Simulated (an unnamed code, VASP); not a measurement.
# HfTeSe in two plane-wave programs, part 2 of 2

One calculation is typed for both programs; each brings its own data sets. How far apart do they land? The cell is taken from a series of runs on this material, whose earlier steps may have relaxed, scaled, displaced or heated it; both programs get it as it stands.

VASP 6.6.1 and the unnamed code.

So far: Starting point; VASP: zone-centre phonons, PBEsol.

## (3) the unnamed code: zone-centre phonons, PBEsol

Level of this step: the unnamed code beside VASP: Kohn-Sham DFT, plane waves, PBEsol (unnamed code).

The unnamed code runs on its PAW soft_1 files.

The same cell, functional and mesh now go to the unnamed code, which takes its cutoff from its data sets.

Input file input.yaml:

```yaml
crystal:
  lattice:
    - [3.9823299425, 0.0, 0.0]
    - [-1.9911649712, 3.4487988964, 0.0]
    - [0.0, 0.0, 30.0]
  atoms:
    - { symbol: Hf, position: [0.0, 0.0, 0.3366049836] }
    - { symbol: Se, position: [0.3333333333, 0.6666666667, 0.3827145863] }
    - { symbol: Te, position: [0.6666666667, 0.3333333333, 0.2773470967] }
  periodic: [true, true, false]
kpoints:
  mp_grid: { grid: [12, 12, 1] }
hamiltonian:
  xc: pbesol
  pseudopotentials: { kind: paw, paw: { folder: soft_1 }, xc_functional: pbe }
scf:
  occupations: { method: fixed }
output:
  eigenvalues: true
phonons:
  method: dfpt
```

Started as:

```
$ dft run input.yaml --threads 4 --pin off --max-ram 16384MiB --backend cpu --events-out ev --progress --plain --runs-dir out
```

Numbers of over 12 decimals in the logs are rounded to 6 here.

The program printed:

```text
Engine: dft, x86_64-unknown-linux-gnu
Pseudopotentials: kind: paw
Pseudopotential: Hf, paw, valence charge 26, recommended cutoff 420 eV (normal), soft_1/Hf.paw
Pseudopotential: Se, paw, valence charge 16, recommended cutoff 420 eV (normal), soft_1/Se.paw
Pseudopotential: Te, paw, valence charge 16, recommended cutoff 420 eV (normal), soft_1/Te.paw
Functional definition: PBEsol
  exchange = pbesol_x
  correlation = pbesol_c
Crystal: 3 atoms, lattice volume = 412.028 Å³
Basis set: ecut = 420 eV, 8117 PW (Γ), exchange–correlation on 54×54×432 points (8 copies of the dense FFT grid, shifted against one another)
Bands: 35, of which v1, the nominal top of the filled ones, is band 29 counted from 1 (28 counted from 0)
Symmetry: 6 space group operations
k-points: 43 of 144 (irreducible under 2 space group operations, time reversal used)
Non-local potential: Hf, projectors of the file, l = 0: 3, l = 1: 2, l = 2: 2, l = 3: 3
Non-local potential: Se, projectors of the file, l = 0: 2, l = 1: 2, l = 2: 3, l = 3: 1
Non-local potential: Te, projectors of the file, l = 0: 2, l = 1: 2, l = 2: 2, l = 3: 1
PAW form: soft (Blöchl's): semilocal exchange-correlation on the pseudo side does not see the compensation charge
PAW frozen core: Hf, regenerated for the run's functional, and the local potential with it (the file was generated under x = pbe(κ = 0.804, μ = 0.219515), c = pbe(β = 0.066725))
PAW frozen core: Se, regenerated for the run's functional, and the local potential with it (the file was generated under x = pbe(κ = 0.804, μ = 0.219515), c = pbe(β = 0.066725))
PAW frozen core: Te, regenerated for the run's functional, and the local potential with it (the file was generated under x = pbe(κ = 0.804, μ = 0.219515), c = pbe(β = 0.066725))
PAW one-centre angular grid: Hf, 590 points (default); XC on 64 Gauss nodes
PAW one-centre angular grid: Se, 590 points (default); XC on 64 Gauss nodes
PAW one-centre angular grid: Te, 590 points (default); XC on 64 Gauss nodes
Initial density: superposition of atomic densities (neutral atoms: chi_scale 0, normalization atom)
Initial wavefunctions: pseudopotential atomic-orbital guess
Functional: x = pbesol(κ = 0.804, μ = 0.123457), c = pbesol(β = 0.046)
iter 1 solved again at ethr=3.09e-3 eV; its pass at ethr=3.10e-3 eV (dr2=1.80e0 eV) is discarded
SCF iter   1: F=—  HF=-27928.117934 eV  |F-HF|=—  |Δ(HF+E_count)|=         —  Δρ=1.63e-2  dr2=1.80e0  ethr=3.09e-3  ⟨swp⟩=1.0  Hψ=7905  notcnv=0  defer=139
preconditioner: auto → Resta (q_TF=auto, 1.968 Å⁻¹)  ε∞=1.8  [insulator: Δε(μ)=0.858 eV  Ē_g=11.515 eV  n_scr=60 (ndim 8)  ℏωp=10.0 eV  f_vac=0.766  ε∞_Penn≈1.8  vacuum switching on, ρ_ref=9.6e-3 e/Å³]
SCF iter   2: F=—  HF=-27927.680214 eV  |F-HF|=—  |Δ(HF+E_count)|=   4.38e-1  Δρ=7.09e-3  dr2=3.81e-1  ethr=3.09e-3  ⟨swp⟩=4.6  Hψ=2918  notcnv=0  defer=166
SCF iter   3: F=—  HF=-27927.640839 eV  |F-HF|=—  |Δ(HF+E_count)|=   3.94e-2  Δρ=4.48e-3  dr2=2.52e-1  ethr=6.57e-4  ⟨swp⟩=4.7  Hψ=3166  notcnv=0  defer=170
SCF iter   4: F=—  HF=-27927.623050 eV  |F-HF|=—  |Δ(HF+E_count)|=   1.78e-2  Δρ=2.29e-3  dr2=1.28e-1  ethr=4.35e-4  ⟨swp⟩=4.0  Hψ=2266  notcnv=0  defer=171
SCF iter   5: F=—  HF=-27927.611485 eV  |F-HF|=—  |Δ(HF+E_count)|=   1.16e-2  Δρ=1.16e-3  dr2=3.74e-3  ethr=2.21e-4  ⟨swp⟩=3.0  Hψ=2078  notcnv=0  defer=172
SCF iter   6: F=—  HF=-27927.612081 eV  |F-HF|=—  |Δ(HF+E_count)|=   5.96e-4  Δρ=3.84e-4  dr2=3.70e-4  ethr=6.44e-6  ⟨swp⟩=3.0  Hψ=2581  notcnv=0  defer=172
SCF iter   7: F=—  HF=-27927.612189 eV  |F-HF|=—  |Δ(HF+E_count)|=   1.08e-4  Δρ=9.27e-5  dr2=2.04e-5  ethr=6.38e-7  ⟨swp⟩=2.7  Hψ=2849  notcnv=0  defer=172
SCF iter   8: F=—  HF=-27927.612189 eV  |F-HF|=—  |Δ(HF+E_count)|=   6.57e-7  Δρ=3.03e-5  dr2=3.06e-6  ethr=3.52e-8  ⟨swp⟩=3.0  Hψ=3258  notcnv=0  defer=166
SCF iter   9: F=—  HF=-27927.612264 eV  |F-HF|=—  |Δ(HF+E_count)|=   7.55e-5  Δρ=1.13e-5  dr2=3.45e-7  ethr=5.27e-9  ⟨swp⟩=3.0  Hψ=3306  notcnv=0  defer=161
SCF iter  10: F=—  HF=-27927.612264 eV  |F-HF|=—  |Δ(HF+E_count)|=   4.79e-7  Δρ=2.51e-6  dr2=2.78e-8  ethr=5.94e-10  ⟨swp⟩=3.0  Hψ=2938  notcnv=0  defer=160
SCF iter  11: F=—  HF=-27927.612264 eV  |F-HF|=—  |Δ(HF+E_count)|=   3.80e-8  Δρ=6.29e-7  dr2=2.41e-9  ethr=4.79e-11  ⟨swp⟩=3.0  Hψ=3255  notcnv=0  defer=160
SCF iter  12: F=-27927.612264 eV  HF=-27927.612264 eV  |F-HF|=6.33e-10  |Δ(HF+E_count)|=   1.47e-9  Δρ=1.68e-7  dr2=8.78e-11  ethr=1.00e-12  ⟨swp⟩=24.7  Hψ=16337  notcnv=0
SCF 1 converged in 12 iterations: F = -27927.612264 eV  dr2 = 8.78e-11
  greatest PAW one-centre occupation: 1.000 electrons in one spin orbital (limit 2), on the Se atom at site 1 (counted from 0), in its partial waves of l = 2
DFPT response loops at Γ: preconditioner auto → none (the input reference at scf.mixing.eps_inf says where Resta's filter doesn't serve); β = 0.50; Broyden in place of MSR1
SCF converged after 12 iterations
Free energy (F): -27927.612264 eV
Harris-Foulkes:  -27927.612264 eV  (|F-HF|=6.33e-10)
Internal energy: -27927.612264 eV  (E = F + TS)
E sigma→0 (E₀):  -27927.612264 eV
Fermi energy:    -5.014069 eV
--- Per-component energies (eV) ---
  E_band       = -1706.352346
  E_kinetic    = 687.014975
  E_local      = -145415.011696  (includes V_loc(G=0)·N_el)
  E_nonlocal   = -217.175239
  E_hartree    = 72165.391044
  E_xc         = -468.436740
  E_vxc        = -443.913427  (∫ρ·V_xc dr)
  E_paw        = -14256.840137  (= ΣΔE_a)
  E_vpaw       = -648.047722  (= ΣTr[D̂ρ^β])
  E_aug_tail   = -0.000197  (compensation charges beyond the density's cutoff)
  E_ewald      = 59574.811408
  E_core_change = 2.634319  (= ΣΔE_core)
  E_smearing   = -0.000000  (= −TS)
  E_closure    = -0.000000  (closes the sum)
  Σ components = -27927.612264   (vs F -27927.612264, Δ=0.00e0)
--- Band table (eV; the first three rows and the last of 43) ---
  k-point 0: bands = [... 25 lower, -8.1015, -6.3672, -5.0141, -5.0141, -4.2019, -4.2019, -3.5837, -1.6186, ... 2 higher]
  k-point 1: bands = [... 25 lower, -8.0760, -6.2258, -5.6827, -5.3112, -4.1329, -3.8841, -3.3129, -1.5384 (-1.5384°), ... 2 higher]
  k-point 2: bands = [... 25 lower, -8.0140, -6.7634, -5.9876, -5.7424, -4.2620, -3.4175, -2.9723, -1.7521, ... 2 higher]
  k-point 42: bands = [... 25 lower, -8.3432, -7.6586, -7.3146, -6.6905, -3.7543, -3.1584, -2.8067, -1.5219, ... 2 higher]
  ° read free of the cell's end (the report's vacuum.weakly_bound_levels)
--- Phonons (Γ-DFPT): 6 representative perturbations + reference, on 43 of 144 k-points (Σ response iterations 25) ---
  k mesh reduced under 2 symmetry operations, with k and −k counted as one. Each operation leaves every solved perturbation unchanged. A smaller set is not used because it would not reduce the number of displacements times k-points to solve
  ASR residual: 2.958e-4 → 0.000e0 eV/Å²; symmetrization residual: 5.410e-5 eV/Å²
  ASR residual per site (eV/Å²): 2.96e-4 1.74e-4 9.83e-5
  Γ frequencies (cm⁻¹): 0.00 0.00 0.00 82.18 82.18 134.07 134.07 153.26 188.40
  non-analytic LO–TO correction: not included (Born effective charges unavailable; polar crystals: no LO–TO splitting at Γ)
```

The job ended after 65 s (4 threads of Intel Xeon 6975P-C (Granite Rapids), shared host; peak memory 2.3 GiB).

The column dr2 measures how far the density is from self-consistency, as an energy; F and HF (Harris–Foulkes) agree once it is small.

## (4) Side by side

Known differences besides the potentials themselves: fixed occupations in the unnamed code, narrow Gaussian smearing in VASP; the unnamed code cuts the interaction across the vacuum, VASP repeats the sheet without a dipole correction; the data sets hold 58 valence electrons in the unnamed code (on its PAW soft_1 files) and 22 in VASP; the cutoff is 420 eV in the unnamed code and 500 eV in VASP; the unnamed code makes its cores anew for this functional, VASP keeps those of its PBE data sets. Total energies have different zeros and are not compared.

Both answers:

```
                  quantity  unnamed  VASP  difference
optical mode 1 to 2 (cm⁻¹)    82.2   81.5     +0.78 %
optical mode 3 to 4 (cm⁻¹)   134.1  133.8     +0.19 %
     optical mode 5 (cm⁻¹)   153.3  153.4     -0.06 %
     optical mode 6 (cm⁻¹)   188.4  188.1     +0.17 %
```

Modes are paired by rising frequency, not by their patterns, so a pair may set unlike modes beside each other; they are those without the splitting of longitudinal modes. Where the cell holds vacuum, a pressure given here is an average over it and none of the material.

## (5) Outcome

- r.m.s. difference of the optical zone-centre modes, each program's sorted by frequency (zone-centre phonons, PBEsol): 0.42 cm⁻¹
- difference in optical mode 1 to 2 (zone-centre phonons, PBEsol): +0.8 %

The r.m.s. difference of the optical zone-centre modes, each program's sorted by frequency is 0.42 cm⁻¹ (zone-centre phonons, PBEsol). The data sets hold unlike numbers of valence electrons (58 in the unnamed code and 22 in VASP), so part of the differences may come from the potentials. Among the rows given in per cent, the largest difference of the zone-centre phonons, PBEsol pair is in optical mode 1 to 2, +0.8 %. How closely two codes agree says nothing of how well the functional describes the real material.

[Lines on the potential files, build, host, timing and source positions are cut from VASP's logs without a mark.]

[Logs are printed without paths, hosts, clocks, repeated set-up lines and the standing remarks that a program may print on its own settings, such as how far it seeks lower states.]

[Hosts, paths, dates, database ids (printed as entryN), source tags and the programs' standing remarks are cut or masked in the printed files.]

[VASP runs that did not converge can be left out without a line of their own.]
